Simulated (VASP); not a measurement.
These are HSE06 screened hybrid, VASP's PBE PAW potentials (set 64) (plane waves; VASP) values and carry that method's errors.

The input files of a VASP run:

INCAR:
```
# general
SYSTEM   = GaSi63
PREC     = Normal
ENCUT    = 400   # plane-wave cut-off (eV)
LREAL    = Auto
LASPH    = .TRUE.   # aspherical one-centre terms
ISYM     = 0
NELECT   = 253.0

# electronic loop
EDIFF    = 1E-5
NELM     = 50   # most electronic steps
NELMIN   = 4
ALGO     = Normal
LMAXMIX  = 4   # l cut-off of mixed one-centre charges

# smearing
ISMEAR   = 0   # Gaussian
SIGMA    = 0.05   # width (eV)

# functional
GGA      = PE   # PBE
LHFCALC  = .TRUE.
AEXX     = 0.25
HFSCREEN = 0.2   # 1/Angstrom
PRECFOCK = Fast

# spin
ISPIN    = 2   # spin-polarised
MAGMOM   = 64*0.0156
NUPDOWN  = 1

# ions
ISIF     = 0

# output
LWAVE    = .FALSE.
LCHARG   = .FALSE.
LORBIT   = 10
```

File POSCAR:
```
GaSi63
1
   10.9370747000     0.0000000000     0.0000000000
    0.0000000000    10.9370747000     0.0000000000
    0.0000000000     0.0000000000    10.9370747000
Si Ga
63 1
Direct
  0.4997935523   0.9992920640   0.9998201411
  0.6254026894   0.1252529238   0.1251375509
  0.7499992651   0.2494432947   0.9997944483
  0.8757344927   0.3755964777   0.1250049816
  0.7499323186   0.9993970598   0.2499268179
  0.8758109829   0.1252096675   0.3752296709
  0.9998991929   0.9993435164   0.9997107603
  0.1252719486   0.1257755596   0.1254779771
  0.2500000182   0.2496204458   0.0000944182
  0.3756182228   0.3757251936   0.1257491692
  0.4999560544   0.4995200242   0.9997616330
  0.6249832011   0.6251133181   0.1255304817
  0.7496855637   0.7493834833   0.9999235600
  0.8750188741   0.8756355458   0.1254820538
  0.2501340752   0.9999973294   0.2500388940
  0.3756905570   0.1262657543   0.3757859414
  0.5007291202   0.2489075651   0.2491988962
  0.6282227241   0.3742048580   0.3733546315
  0.7509025406   0.4985795492   0.2487492019
  0.8749642109   0.6251299551   0.3754421459
  0.4999317808   0.9994163703   0.4997999122
  0.6247211751   0.1260117573   0.6248130122
  0.7507733105   0.2485539052   0.4988909031
  0.8750260192   0.3755017302   0.6249396030
  0.7495847328   0.9998515234   0.7495010092
  0.8750439271   0.1256826480   0.8753238833
  0.9997418642   0.4988530641   0.9999316034
  0.1247121454   0.6261515947   0.1251572699
  0.2500004760   0.7495646828   0.9998133126
  0.3748475117   0.8764213067   0.1250443848
  0.0001521102   0.2495621851   0.2498001497
  0.1254480333   0.3757063315   0.3756414460
  0.2496262366   0.4996302937   0.2494236273
  0.3724414898   0.6295426552   0.3731186397
  0.4995551429   0.7500496538   0.2490110166
  0.6249668342   0.8754655465   0.3754477897
  0.9997141900   0.9992044486   0.4994155104
  0.1245832316   0.1251525074   0.6256951211
  0.2492275172   0.2487731751   0.5002784073
  0.3718572708   0.3737277726   0.6294135998
  0.6283495704   0.6295045082   0.6293149529
  0.7502014617   0.7496947933   0.4999072435
  0.8755678548   0.8763304356   0.6259000982
  0.2500146453   0.9994305652   0.7497439068
  0.3748727242   0.1251360736   0.8761250209
  0.4992713257   0.2485073460   0.7505862149
  0.6248547465   0.3753646526   0.8753502927
  0.7502983491   0.4992566842   0.7501879417
  0.8757852868   0.6262794766   0.8760450409
  0.9997435693   0.7495538531   0.2500291264
  0.1245966959   0.8765481225   0.3751373583
  0.9999384902   0.4995324734   0.4997953198
  0.1252054301   0.6252074502   0.6251137071
  0.2489819238   0.7502652997   0.4992266233
  0.3751785816   0.8756022739   0.6251213761
  0.9998010668   0.2495662914   0.7498308339
  0.1243153245   0.3755357739   0.8764642062
  0.2484093063   0.4987173995   0.7511798007
  0.3750365018   0.6252344153   0.8754925855
  0.4999129040   0.7500326241   0.7504476479
  0.6255948570   0.8765076386   0.8760892664
  0.0000331253   0.7493694550   0.7494841315
  0.1252146036   0.8756036740   0.8752738158
  0.4989570509   0.4970659829   0.4991859124
```

### KPOINTS
```
Regular mesh
0
Gamma
 1 1 1
0 0 0
```

POTCAR, in this order: Si Ga (PBE.64 set). Program: vasp_gam. Read from the step before: WAVECAR.

The resulting files:

### OSZICAR
```
       N       E                     dE             d eps       ncg     rms          rms(c)
DAV:   1    -0.403946092832E+03   -0.40395E+03   -0.12528E+01   636   0.821E+00    0.193E+01
DAV:   2    -0.404043189734E+03   -0.97097E-01   -0.28797E-01   666   0.120E+00    0.126E+01
DAV:   3    -0.404030011351E+03    0.13178E-01   -0.13711E-02   702   0.226E-01    0.750E+00
DAV:   4    -0.404024045801E+03    0.59655E-02   -0.28012E-03   702   0.102E-01    0.434E+00
DAV:   5    -0.404021985021E+03    0.20608E-02   -0.86911E-04   702   0.549E-02    0.248E+00
DAV:   6    -0.404021292950E+03    0.69207E-03   -0.33120E-04   702   0.326E-02    0.142E+00
DAV:   7    -0.404021075022E+03    0.21793E-03   -0.13797E-04   666   0.199E-02    0.807E-01
DAV:   8    -0.404021011683E+03    0.63339E-04   -0.56966E-05   585   0.122E-02    0.461E-01
DAV:   9    -0.404020997395E+03    0.14288E-04   -0.25356E-05   378   0.816E-03    0.263E-01
DAV:  10    -0.404020997244E+03    0.15077E-06   -0.13593E-05   342   0.607E-03
   1 F= -.40402100E+03 E0= -.40402100E+03  d E =-.222631E-05  mag=     1.0000
```

OUTCAR:
```
------------------------ aborting loop because EDIFF is reached ----------------------------------------
  volume of cell :     1308.29
      direct lattice vectors                 reciprocal lattice vectors
    10.937074700  0.000000000  0.000000000     0.091432127  0.000000000  0.000000000
     0.000000000 10.937074700  0.000000000     0.000000000  0.091432127  0.000000000
     0.000000000  0.000000000 10.937074700     0.000000000  0.000000000  0.091432127
 POSITION                                       TOTAL-FORCE (eV/Angst)
 -----------------------------------------------------------------------------------
      5.46628     10.92933     10.93511         0.014271     -0.031401     -0.034086
      6.84008      1.36990      1.36864         0.016142      0.037232      0.039281
      8.20280      2.72818     10.93483        -0.000983     -0.025792     -0.037294
      9.57797      4.10793      1.36719         0.001738      0.039368      0.027515
      8.20207     10.93048      2.73347         0.003275     -0.030205     -0.033973
      9.57881      1.36943      4.10391        -0.006373      0.032035      0.031233
     10.93597     10.92989     10.93391         0.003059     -0.024186     -0.025660
      1.37011      1.37562      1.37236        -0.008605      0.020266      0.025409
      2.73427      2.73012      0.00103         0.004422     -0.027097     -0.024965
      4.10816      4.10933      1.37533         0.010979      0.025515      0.038200
      5.46806      5.46329     10.93447        -0.000702     -0.016173     -0.027850
      6.83549      6.83691      1.37294        -0.009535      0.021759      0.027523
      8.19937      8.19606     10.93624        -0.001974     -0.026998     -0.026095
      9.57015      9.57689      1.37241         0.008053      0.037062      0.024711
      2.73574     10.93705      2.73469         0.006683     -0.027101     -0.024888
      4.10896      1.38098      4.11000         0.010626      0.026404      0.029302
      5.47651      2.72232      2.72551        -0.032529     -0.040180     -0.042039
      6.87092      4.09271      4.08341        -0.037278      0.116503      0.088209
      8.21268      5.45300      2.72059         0.014675     -0.042154     -0.045229
      9.56955      6.83709      4.10624         0.006204      0.021228      0.029361
      5.46779     10.93069      5.46635        -0.001917     -0.021512     -0.020150
      6.83262      1.37820      6.83363        -0.005745      0.031629      0.018472
      8.21126      2.71845      5.45641         0.012765     -0.040852     -0.020917
      9.57022      4.10689      6.83501        -0.004894      0.023675      0.021382
      8.19826     10.93545      8.19735        -0.003128     -0.025664     -0.028977
      9.57042      1.37460      9.57348         0.006198      0.020859      0.042797
     10.93425      5.45599     10.93633         0.003695     -0.057543     -0.032499
      1.36399      6.84827      1.36885         0.000180      0.066387      0.035790
      2.73427      8.19804     10.93503         0.004806     -0.031215     -0.030358
      4.09974      9.58549      1.36762        -0.036072      0.027382      0.030430
      0.00166      2.72948      2.73208         0.010586     -0.032024     -0.030458
      1.37203      4.10913      4.10842         0.002201      0.020546      0.032815
      2.73018      5.46449      2.72796         0.012238     -0.061936     -0.014858
      4.07342      6.88536      4.08083        -0.021685      0.051021      0.064213
      5.46367      8.20335      2.72345         0.046746     -0.046879     -0.015150
      6.83531      9.57503      4.10630        -0.006201      0.027930      0.021901
     10.93395     10.92837      5.46214         0.007347     -0.026846     -0.054296
      1.36258      1.36880      6.84327         0.000407      0.032693      0.072073
      2.72582      2.72085      5.47158         0.007544     -0.014797     -0.072063
      4.06703      4.08749      6.88394        -0.000677      0.102274      0.037948
      6.87231      6.88494      6.88286         0.002544      0.057273      0.055786
      8.20501      8.19947      5.46752        -0.023821     -0.053067     -0.078770
      9.57615      9.58449      6.84552         0.001227      0.031926      0.070404
      2.73443     10.93085      8.20001         0.000247     -0.025344     -0.029360
      4.10001      1.36862      9.58224        -0.033765      0.030044      0.027915
      5.46057      2.71794      8.20922         0.043232     -0.016188     -0.040111
      6.83408      4.10539      9.57377        -0.003418      0.023799      0.024906
      8.20607      5.46041      8.20486        -0.025350     -0.060216     -0.053945
      9.57853      6.84967      9.58137        -0.003652      0.065026      0.033050
     10.93427      8.19793      2.73459        -0.000357     -0.029757     -0.029914
      1.36272      9.58687      4.10291        -0.009387      0.033557      0.023548
     10.93640      5.46342      5.46630        -0.001609     -0.018028     -0.020444
      1.36938      6.83794      6.83692        -0.008265      0.022070      0.023389
      2.72313      8.20571      5.46008         0.016057     -0.043031     -0.012630
      4.10336      9.57653      6.83700        -0.002440      0.030250      0.023918
     10.93490      2.72953      8.20096        -0.006112     -0.025279     -0.028647
      1.35965      4.10726      9.58595        -0.010037      0.029620      0.037255
      2.71687      5.45451      8.21571         0.010713     -0.040309     -0.037783
      4.10180      6.83824      9.57533         0.006282      0.021645      0.034189
      5.46758      8.20316      8.20770        -0.034934     -0.062000     -0.060620
      6.84218      9.58643      9.58185         0.021917      0.031386      0.035815
      0.00036      8.19591      8.19716         0.001962     -0.029124     -0.025873
      1.36948      9.57654      9.57294        -0.009222      0.038674      0.042850
      5.45713      5.43645      5.45963         0.031647     -0.144143     -0.111687
 -----------------------------------------------------------------------------------
    total drift:                               -0.000997      0.102875      0.050219
  FREE ENERGIE OF THE ION-ELECTRON SYSTEM (eV)
  ---------------------------------------------------
  free  energy   TOTEN  =      -404.0209972438 eV

  energy  without entropy=     -404.0209950175  energy(sigma->0) =     -404.02099613

  exchange ACFDT corr.  =         0.00000000  see jH, gK, PRB 81, 115126

 total charge

# of ion       s       p       d       tot
------------------------------------------
    1        0.752   0.955   0.000   1.707
    2        0.751   0.953   0.000   1.704
    3        0.750   0.952   0.000   1.702
    4        0.750   0.958   0.000   1.708
    5        0.749   0.953   0.000   1.702
    6        0.750   0.956   0.000   1.706
    7        0.749   0.951   0.000   1.701
    8        0.750   0.952   0.000   1.702
    9        0.750   0.952   0.000   1.702
   10        0.749   0.952   0.000   1.702
   11        0.749   0.955   0.000   1.704
   12        0.749   0.953   0.000   1.702
   13        0.750   0.953   0.000   1.702
   14        0.750   0.951   0.000   1.701
   15        0.750   0.952   0.000   1.701
   16        0.749   0.953   0.000   1.702
   17        0.751   0.949   0.000   1.700
   18        0.757   0.958   0.000   1.715
   19        0.750   0.956   0.000   1.706
   20        0.749   0.952   0.000   1.701
   21        0.749   0.956   0.000   1.704
   22        0.749   0.953   0.000   1.702
   23        0.750   0.952   0.000   1.703
   24        0.749   0.952   0.000   1.701
...
```
(Selected blocks of OUTCAR.)

**OUTCAR**
```
 val. band max:        5.2179064620   @ k =   0.0000   0.0000   0.0000

 cond. band min:       5.5270105786   @ k =   0.0000   0.0000   0.0000


 Fermi energy:         5.3869684340

 spin component 1

 k-point     1 :       0.0000    0.0000    0.0000
  band No.  band energies     occupation
      1      -7.9227      1.00000
      2      -6.7797      1.00000
      3      -6.7764      1.00000
      4      -6.7678      1.00000
      5      -6.7597      1.00000
      6      -6.7476      1.00000
      7      -6.6250      1.00000
      8      -5.7400      1.00000
      9      -5.7360      1.00000
     10      -5.7307      1.00000
     11      -5.7244      1.00000
     12      -5.7210      1.00000
     13      -5.7161      1.00000
     14      -5.7130      1.00000
     15      -5.7075      1.00000
     16      -5.7011      1.00000
     17      -5.6877      1.00000
     18      -5.6755      1.00000
     19      -5.5579      1.00000
     20      -5.4130      1.00000
     21      -5.3940      1.00000
     22      -5.3856      1.00000
     23      -5.0589      1.00000
     24      -3.4324      1.00000
     25      -3.4219      1.00000
     26      -3.4138      1.00000
     27      -3.3849      1.00000
     28      -3.3796      1.00000
     29      -3.3654      1.00000
     30      -3.2722      1.00000
     31      -3.2675      1.00000
     32      -3.2637      1.00000
     33      -3.2529      1.00000
     34      -3.2399      1.00000
     35      -3.2284      1.00000
     36      -3.2255      1.00000
     37      -3.2063      1.00000
     38      -3.1728      1.00000
     39      -3.1526      1.00000
     40      -3.1340      1.00000
     41      -2.7014      1.00000
     42      -2.3941      1.00000
     43      -2.3834      1.00000
     44      -2.3443      1.00000
     45      -2.2488      1.00000
     46      -0.8536      1.00000
     47      -0.8518      1.00000
     48      -0.8404      1.00000
     49      -0.8223      1.00000
...
```

The cell is charged, with a uniform compensating background. The supercell is sampled at Γ alone, which is coarse: total energies, pressure and levels can be off, energies of defects by several tenths of an eV.

The cell is a supercell with a defect, built from Si (diamond): Ga_Si, charge +2. Ga is a shallow acceptor in silicon, so this charge isn't a localised state of the defect: the missing electrons leave holes in the host's valence band. The printed "val. band max" and "cond. band min" therefore both lie among valence-band states, and their difference is not silicon's band gap. The total moment was held at 1 μB (NUPDOWN). The cell's shape comes from a PBE relaxation.
